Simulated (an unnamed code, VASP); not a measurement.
# SiC (wurtzite SiC, size series): VASP beside the unnamed code

One calculation is typed for both programs; each brings its own data sets. How far apart do they land? Of the first pair: The structure shown is the start of the unnamed-code relaxation below; VASP solves that cell, so the two are compared at the walk's first step.

Method: plane waves, with VASP 6.6.1 beside it; PBE, in the unnamed code.

### 1. Starting point

The cell holds 72 atoms: 36 Si and 36 C. Cell: a = 9.228 Å, b = 9.228 Å, c = 10.096 Å, α = 90.0°, β = 90.0°, γ = 120.0°. It derives from SiC (wurtzite), repeated 3×3×2. As first built, before any earlier steps moved the atoms or strained the cell (in the runner's words): wurtzite SiC (a = 3.076 A, c = 5.048 A), 3 x 3 x 2 conventional cells; every coordinate displaced by a Gaussian of 0.08 A.

### 2. The unnamed code: relaxation, PBE

The unnamed code runs on its default PAW (the set named soft_2) files.

The two programs are compared at the cell with which this relaxation starts, whose forces are those of its first step.

File input.yaml:

```yaml
crystal:
  lattice:
    - [9.228, 0.0, 0.0]
    - [-4.614, 7.99168, 0.0]
    - [0.0, 0.0, 10.096]
  atoms:
    - { symbol: Si, position: [0.012, 0.0042, 0.00204] }
    - { symbol: C, position: [0.10497, 0.22815, 0.06488] }
    - { symbol: Si, position: [0.10923, 0.22773, 0.25402] }
    - { symbol: C, position: [0.00668, 0.00912, 0.30757] }
    - { symbol: Si, position: [0.00132, 0.00575, 0.49234] }
    - { symbol: C, position: [0.12199, 0.22921, 0.56027] }
    - { symbol: Si, position: [0.12828, 0.2479, 0.75154] }
    - { symbol: C, position: [0.00224, 0.00475, 0.81427] }
    - { symbol: Si, position: [0.01791, 0.33782, 0.01031] }
    - { symbol: C, position: [0.1237, 0.54367, 0.06461] }
    - { symbol: Si, position: [0.11029, 0.54722, 0.25338] }
    - { symbol: C, position: [0.00122, 0.33072, 0.31816] }
    - { symbol: Si, position: [0.00326, 0.34869, 0.50632] }
    - { symbol: C, position: [0.10084, 0.55713, 0.55802] }
    - { symbol: Si, position: [0.09578, 0.54937, 0.75984] }
    - { symbol: C, position: [0.00753, 0.34749, 0.82131] }
    - { symbol: Si, position: [0.994, 0.68191, 7.0e-05] }
    - { symbol: C, position: [0.0763, 0.86792, 0.06232] }
    - { symbol: Si, position: [0.1054, 0.88752, 0.26758] }
    - { symbol: C, position: [0.99471, 0.66873, 0.30716] }
    - { symbol: Si, position: [0.01432, 0.68435, 0.49381] }
    - { symbol: C, position: [0.10294, 0.86271, 0.57335] }
    - { symbol: Si, position: [0.09872, 0.88746, 0.73754] }
    - { symbol: C, position: [0.98918, 0.67202, 0.81957] }
    - { symbol: Si, position: [0.3348, 0.00434, 0.98921] }
    - { symbol: C, position: [0.46227, 0.21284, 0.06101] }
    - { symbol: Si, position: [0.42234, 0.21016, 0.25922] }
    - { symbol: C, position: [0.33691, 0.01547, 0.32213] }
    - { symbol: Si, position: [0.31044, 0.98949, 0.50116] }
    - { symbol: C, position: [0.45468, 0.2369, 0.57509] }
    - { symbol: Si, position: [0.46069, 0.2447, 0.76492] }
    - { symbol: C, position: [0.34898, 0.00601, 0.81649] }
    - { symbol: Si, position: [0.32703, 0.35219, 0.99906] }
    - { symbol: C, position: [0.4378, 0.55488, 0.07179] }
    - { symbol: Si, position: [0.42854, 0.5527, 0.26833] }
    - { symbol: C, position: [0.33216, 0.33752, 0.30774] }
    - { symbol: Si, position: [0.32025, 0.32852, 0.48724] }
    - { symbol: C, position: [0.43936, 0.5622, 0.5629] }
    - { symbol: Si, position: [0.44083, 0.5539, 0.75975] }
    - { symbol: C, position: [0.31363, 0.33213, 0.79935] }
    - { symbol: Si, position: [0.33595, 0.67132, 0.99622] }
    - { symbol: C, position: [0.45577, 0.90605, 0.05989] }
    - { symbol: Si, position: [0.45065, 0.8974, 0.24723] }
    - { symbol: C, position: [0.32074, 0.66446, 0.32433] }
    - { symbol: Si, position: [0.35075, 0.67136, 0.49846] }
    - { symbol: C, position: [0.46364, 0.87344, 0.56827] }
    - { symbol: Si, position: [0.46843, 0.90059, 0.75498] }
    - { symbol: C, position: [0.33146, 0.65398, 0.81792] }
    - { symbol: Si, position: [0.66032, 0.9967, 0.99071] }
    - { symbol: C, position: [0.77402, 0.20299, 0.05285] }
    - { symbol: Si, position: [0.77731, 0.2193, 0.25619] }
    - { symbol: C, position: [0.67287, 0.00608, 0.30276] }
    - { symbol: Si, position: [0.66802, 0.02476, 0.50038] }
    - { symbol: C, position: [0.79385, 0.22743, 0.56958] }
    - { symbol: Si, position: [0.76607, 0.21024, 0.75684] }
    - { symbol: C, position: [0.67166, 0.99944, 0.81428] }
    - { symbol: Si, position: [0.66304, 0.33452, 0.99923] }
    - { symbol: C, position: [0.76356, 0.55367, 0.05655] }
    - { symbol: Si, position: [0.76936, 0.54765, 0.25362] }
    - { symbol: C, position: [0.66064, 0.33104, 0.30862] }
    - { symbol: Si, position: [0.66313, 0.33164, 0.5] }
    - { symbol: C, position: [0.78164, 0.55802, 0.57028] }
    - { symbol: Si, position: [0.77633, 0.56092, 0.75851] }
    - { symbol: C, position: [0.66218, 0.32206, 0.81191] }
    - { symbol: Si, position: [0.6626, 0.66254, 0.00228] }
    - { symbol: C, position: [0.78368, 0.89687, 0.06648] }
    - { symbol: Si, position: [0.77878, 0.89204, 0.24213] }
    - { symbol: C, position: [0.67658, 0.67135, 0.31052] }
    - { symbol: Si, position: [0.65308, 0.64413, 0.51422] }
    - { symbol: C, position: [0.76855, 0.88468, 0.56823] }
    - { symbol: Si, position: [0.77095, 0.87085, 0.7613] }
    - { symbol: C, position: [0.66739, 0.66092, 0.82235] }
kpoints:
  mp_grid: { grid: [1, 1, 1] }
hamiltonian:
  xc: pbe
scf:
  occupations: { method: fixed }
output:
  forces: true
relax:
  f_tol: 0.05
  max_steps: 150
  cell: {}
```

Launch:

```console
$ dft run input.yaml --threads 4 --pin off --max-ram 8192MiB --backend cpu --events-out ev --progress --plain --runs-dir out
```

Numbers of over 12 decimals in the logs are rounded to 6 here.

What it wrote:

```text
Engine: dft, aarch64-unknown-linux-gnu
Pseudopotentials: kind: paw
Pseudopotential: Si, paw, valence charge 4, recommended cutoff 420 eV (normal), Si.paw
Pseudopotential: C, paw, valence charge 4, recommended cutoff 420 eV (normal), C.paw
Functional definition: PBE
  parameter kappa = 0.804
  parameter beta = 0.066725
  exchange = pbe_x(kappa = kappa, mu = beta*pi^2/3)
  correlation = pbe_c(beta = beta)
Crystal: 72 atoms, lattice volume = 744.552 Å³
Basis set: ecut = 420 eV, 14493 PW (Γ), exchange–correlation on 128×128×144 points (8 copies of the dense FFT grid, shifted against one another)
Bands: 216, of which v1, the nominal top of the filled ones, is band 144 counted from 1 (143 counted from 0)
Symmetry: 1 space group operations
Space group: P1 (ITA 1), of the structure as read, at distance tolerance 9.1e-5 Å
k-points: 1
Non-local potential: Si, projectors of the file, l = 0: 2, l = 1: 2, l = 2: 2
Non-local potential: C, projectors of the file, l = 0: 2, l = 1: 2, l = 2: 1
PAW form: soft (Blöchl's): semilocal exchange-correlation on the pseudo side does not see the compensation charge
PAW one-centre angular grid: Si, 110 points (default); XC on 64 Gauss nodes
PAW one-centre angular grid: C, 110 points (default); XC on 64 Gauss nodes
Initial density: superposition of atomic densities (neutral atoms: chi_scale 0, normalization atom), corrected by the library's trained network
Initial wavefunctions: pseudopotential atomic-orbital guess
Functional: x = pbe(κ = 0.804, μ = 0.219515), c = pbe(β = 0.066725)
SCF iter   1: F=—  HF=-31908.630874 eV  |F-HF|=—  |Δ(HF+E_count)|=         —  Δρ=7.27e-3  dr2=3.75e-1  ethr=1.77e-3  ⟨swp⟩=5.0  Hψ=759  notcnv=0  defer=70
preconditioner: auto → Resta (q_TF=auto, 2.329 Å⁻¹)  ε∞=5.0  [insulator: Δε(μ)=1.414 eV  Ē_g=11.544 eV  n_scr=156 (ndim 8)  ℏωp=23.1 eV  f_vac=0.000  ε∞_Penn≈5.0]
SCF iter   2: F=—  HF=-31908.561875 eV  |F-HF|=—  |Δ(HF+E_count)|=   6.90e-2  Δρ=3.58e-3  dr2=6.51e-2  ethr=1.30e-4  ⟨swp⟩=2.0  Hψ=294  notcnv=0  defer=70
SCF iter   3: F=—  HF=-31908.556102 eV  |F-HF|=—  |Δ(HF+E_count)|=   5.77e-3  Δρ=9.51e-4  dr2=5.13e-3  ethr=2.26e-5  ⟨swp⟩=3.0  Hψ=277  notcnv=0  defer=38
automatic band count: iteration 3 solves 184 bands in place of 216: the levels show a gap, and the empty bands left out lie too high to hold charge; the band table lists the bands solved (type scf.n_extra_bands for more)
SCF iter   4: F=—  HF=-31908.556612 eV  |F-HF|=—  |Δ(HF+E_count)|=   5.10e-4  Δρ=1.89e-4  dr2=2.57e-4  ethr=1.78e-6  ⟨swp⟩=2.0  Hψ=263  notcnv=0  defer=38
SCF iter   5: F=—  HF=-31908.556690 eV  |F-HF|=—  |Δ(HF+E_count)|=   7.80e-5  Δρ=6.73e-5  dr2=3.99e-5  ethr=8.93e-8  ⟨swp⟩=2.0  Hψ=290  notcnv=0  defer=33
SCF iter   6: F=—  HF=-31908.557666 eV  |F-HF|=—  |Δ(HF+E_count)|=   9.77e-4  Δρ=1.76e-5  dr2=2.27e-6  ethr=1.39e-8  ⟨swp⟩=2.0  Hψ=310  notcnv=0  defer=33
SCF iter   7: F=—  HF=-31908.557668 eV  |F-HF|=—  |Δ(HF+E_count)|=   1.41e-6  Δρ=4.30e-6  dr2=1.61e-7  ethr=7.89e-10  ⟨swp⟩=2.0  Hψ=296  notcnv=0  defer=33
SCF iter   8: F=-31908.557668 eV  HF=-31908.557668 eV  |F-HF|=7.50e-9  |Δ(HF+E_count)|=   5.83e-8  Δρ=1.57e-6  dr2=2.15e-8  ethr=3.47e-11  ⟨swp⟩=4.0  Hψ=586  notcnv=0
SCF 1 converged in 8 iterations: F = -31908.557668 eV  dr2 = 2.15e-8
  greatest PAW one-centre occupation: 0.678 electrons in one spin orbital (limit 2), on the C atom at site 21 (counted from 0), in its partial waves of l = 0
relax step   1: F+E_penalty+E_count = -31908.55766788 eV  Δ(F+E_penalty+E_count) = +0.000e0 eV  max|allowed force component| = 9.996e0 eV/Å  Δτ_max = 0.0000 Å  P = +11.328 GPa  Ω = 744.552 Å³  (8 SCF iters, dr2 threshold 1.00e-7 eV, accepted)
Crystal: 72 atoms, lattice volume = 750.482 Å³
Basis set: ecut = 420 eV, 14671 PW (Γ), exchange–correlation on 128×128×144 points (8 copies of the dense FFT grid, shifted against one another)
Initial density: handed on by an earlier stage of this run
Initial wavefunctions: those handed on with the density
iter 1 solved again at ethr=1.56e-3 eV; its pass at ethr=3.10e-3 eV (dr2=4.50e0 eV) is discarded
SCF iter   1: F=—  HF=-31924.434997 eV  |F-HF|=—  |Δ(HF+E_count)|=         —  Δρ=2.21e-2  dr2=4.54e0  ethr=1.56e-3  ⟨swp⟩=1.0  Hψ=638  notcnv=0  defer=31
automatic band count: iteration 1 solves 184 bands in place of 216: the levels show a gap, and the empty bands left out lie too high to hold charge; the band table lists the bands solved (type scf.n_extra_bands for more)
preconditioner: auto → Resta (q_TF=auto, 2.326 Å⁻¹)  ε∞=5.9  [insulator: Δε(μ)=2.115 eV  Ē_g=10.401 eV  n_scr=156 (ndim 8)  ℏωp=23.0 eV  f_vac=0.000  ε∞_Penn≈5.9]
SCF iter   2: F=—  HF=-31923.286605 eV  |F-HF|=—  |Δ(HF+E_count)|=    1.15e0  Δρ=9.94e-3  dr2=8.91e-1  ethr=1.56e-3  ⟨swp⟩=3.0  Hψ=289  notcnv=0  defer=38
[...]
atom  32  C      0.00010516     0.00001761     0.00016407
  atom  33  Si    -0.00022243     0.00015759    -0.00015615
  atom  34  C      0.00000493     0.00000820     0.00009839
  atom  35  Si     0.00000159     0.00008361    -0.00017954
  atom  36  C      0.00004159    -0.00004467     0.00011893
  atom  37  Si    -0.00003187    -0.00006411    -0.00011273
  atom  38  C      0.00003974    -0.00001053     0.00014233
  atom  39  Si    -0.00007841    -0.00005108    -0.00010986
  atom  40  C      0.00060731     0.00013815     0.00026251
  atom  41  Si    -0.00003709    -0.00001325    -0.00011522
  atom  42  C     -0.00025813    -0.00014762     0.00024013
  atom  43  Si     0.00005193     0.00001946    -0.00024082
  atom  44  C      0.00005332    -0.00005841     0.00010798
  atom  45  Si     0.00000700     0.00015116    -0.00010229
  atom  46  C     -0.00000596    -0.00005382     0.00024688
  atom  47  Si    -0.00013060     0.00001343    -0.00028747
  atom  48  C      0.00008945    -0.00000134     0.00016493
  atom  49  Si     0.00006047     0.00007222    -0.00012359
  atom  50  C     -0.00003322     0.00003742     0.00011201
  atom  51  Si     0.00000678    -0.00000506    -0.00018904
  atom  52  C     -0.00003283     0.00001905     0.00018805
  atom  53  Si     0.00003048    -0.00003174    -0.00011321
  atom  54  C      0.00006925    -0.00008731     0.00012850
  atom  55  Si    -0.00009558     0.00005859    -0.00013016
[...]
atom  65  Si    -0.00000833     0.00001268    -0.00007400
  atom  66  C     -0.00010109    -0.00002130     0.00012060
  atom  67  Si     0.00002924    -0.00005838    -0.00020202
  atom  68  C      0.00004866     0.00003961     0.00012551
  atom  69  Si     0.00000658    -0.00006235    -0.00010847
  atom  70  C      0.00010389     0.00008088     0.00012727
  atom  71  Si    -0.00000080    -0.00000330    -0.00016741
  atom  72  C      0.00001964     0.00001496     0.00014820
  max |Σ_I F_I| component: 5.80e-5 eV/Å
--- Stress (GPa, compression-positive) ---
        0.000253       0.000093       0.000037
        0.000093       0.000197       0.000045
        0.000037       0.000045      -0.001078
  P = ⅓ Tr σ = -0.0002 GPa (-0.002 kbar)
--- Relaxed structure (6 steps of the walk, 6 accepted, 2 SCFs on fresh bases) ---
  F+E_penalty+E_count = -31928.62312951 eV   max|allowed force component| = 6.073e-4 eV/Å   (the final SCF, on the basis selected at the relaxed cell)
  cell:  # Å, volume = 758.7047 Å³
    - [9.311085, 1.4676607098827867e-6, 2.1099577136431703e-6]
    - [-4.655541, 8.063635, -2.6256408657066332e-6]
    - [2.308423610418449e-6, -1.9842390638393236e-6, 10.105122]
  atoms:
    - { symbol: Si, position: [-0.000603557, 0.00102654, 0.00297227] }
    - { symbol: C, position: [0.110508, 0.223250, 0.063772] }
    - { symbol: Si, position: [0.110507, 0.223249, 0.252972] }
    - { symbol: C, position: [-0.000604343, 0.00102675, 0.313772] }
    - { symbol: Si, position: [-0.000602897, 0.0010267, 0.502972] }
    - { symbol: C, position: [0.110508, 0.223249, 0.563772] }
    - { symbol: Si, position: [0.110509, 0.223250, 0.752973] }
    - { symbol: C, position: [-0.000603711, 0.00102722, 0.813772] }
    - { symbol: Si, position: [-0.000603143, 0.334360, 0.00297245] }
    - { symbol: C, position: [0.110508, 0.556583, 0.063771] }
    - { symbol: Si, position: [0.110507, 0.556582, 0.252973] }
    - { symbol: C, position: [-0.000604577, 0.334360, 0.313772] }
    - { symbol: Si, position: [-0.000602833, 0.334360, 0.502973] }
    - { symbol: C, position: [0.110508, 0.556583, 0.563772] }
    - { symbol: Si, position: [0.110506, 0.556582, 0.752973] }
    - { symbol: C, position: [-0.000604996, 0.334360, 0.813772] }
    - { symbol: Si, position: [0.999397, 0.667694, 0.0029734] }
    - { symbol: C, position: [0.110508, 0.889915, 0.063771] }
    - { symbol: Si, position: [0.110507, 0.889916, 0.252973] }
    - { symbol: C, position: [0.999395, 0.667693, 0.313772] }
    - { symbol: Si, position: [-0.000603265, 0.667694, 0.502973] }
    - { symbol: C, position: [0.110506, 0.889915, 0.563771] }
    - { symbol: Si, position: [0.110507, 0.889915, 0.752972] }
    - { symbol: C, position: [0.999395, 0.667693, 0.813772] }
    - { symbol: Si, position: [0.332729, 0.00102626, 1.002972] }
    - { symbol: C, position: [0.443841, 0.223250, 0.063771] }
    - { symbol: Si, position: [0.443839, 0.223248, 0.252972] }
    - { symbol: C, position: [0.332729, 0.00102717, 0.313771] }
    - { symbol: Si, position: [0.332730, 1.001027, 0.502973] }
    - { symbol: C, position: [0.443841, 0.223249, 0.563772] }
    - { symbol: Si, position: [0.443840, 0.223249, 0.752972] }
    - { symbol: C, position: [0.332729, 0.00102654, 0.813771] }
    - { symbol: Si, position: [0.332730, 0.334360, 1.002972] }
    - { symbol: C, position: [0.443841, 0.556582, 0.063772] }
    - { symbol: Si, position: [0.443840, 0.556582, 0.252973] }
    - { symbol: C, position: [0.332729, 0.334360, 0.313772] }
    - { symbol: Si, position: [0.332730, 0.334360, 0.502972] }
    - { symbol: C, position: [0.443841, 0.556583, 0.563772] }
    - { symbol: Si, position: [0.443840, 0.556583, 0.752972] }
    - { symbol: C, position: [0.332727, 0.334360, 0.813771] }
    - { symbol: Si, position: [0.332730, 0.667694, 1.002972] }
    - { symbol: C, position: [0.443843, 0.889917, 0.063771] }
    - { symbol: Si, position: [0.443840, 0.889916, 0.252973] }
    - { symbol: C, position: [0.332729, 0.667694, 0.313772] }
    - { symbol: Si, position: [0.332729, 0.667693, 0.502972] }
    - { symbol: C, position: [0.443841, 0.889916, 0.563771] }
    - { symbol: Si, position: [0.443841, 0.889916, 0.752973] }
    - { symbol: C, position: [0.332729, 0.667693, 0.813772] }
[...]
- { symbol: Si, position: [0.666063, 0.334360, 1.002972] }
    - { symbol: C, position: [0.777174, 0.556583, 0.063772] }
    - { symbol: Si, position: [0.777174, 0.556582, 0.252972] }
    - { symbol: C, position: [0.666061, 0.334359, 0.313771] }
    - { symbol: Si, position: [0.666064, 0.334360, 0.502972] }
    - { symbol: C, position: [0.777175, 0.556582, 0.563772] }
    - { symbol: Si, position: [0.777173, 0.556582, 0.752973] }
    - { symbol: C, position: [0.666061, 0.334360, 0.813772] }
    - { symbol: Si, position: [0.666063, 0.667693, 0.00297226] }
    - { symbol: C, position: [0.777175, 0.889916, 0.063772] }
    - { symbol: Si, position: [0.777174, 0.889916, 0.252973] }
    - { symbol: C, position: [0.666062, 0.667693, 0.313772] }
    - { symbol: Si, position: [0.666063, 0.667694, 0.502972] }
    - { symbol: C, position: [0.777174, 0.889916, 0.563772] }
    - { symbol: Si, position: [0.777174, 0.889916, 0.752972] }
    - { symbol: C, position: [0.666062, 0.667693, 0.813772] }
```

It took 41 s on 4 threads of Arm Neoverse N1, shared host; peak memory 0.8 GiB.

[end of part 1 of 2]

[Lines on the potential files, build, host, timing and source positions are cut from VASP's logs without a mark.]

[Logs are printed without paths, hosts, clocks, repeated set-up lines and the standing remarks that a program may print on its own settings, such as how far it seeks lower states.]

[Hosts, paths, dates, database ids (printed as entryN), source tags and the programs' standing remarks are cut or masked in the printed files.]

[VASP runs that did not converge can be left out without a line of their own.]
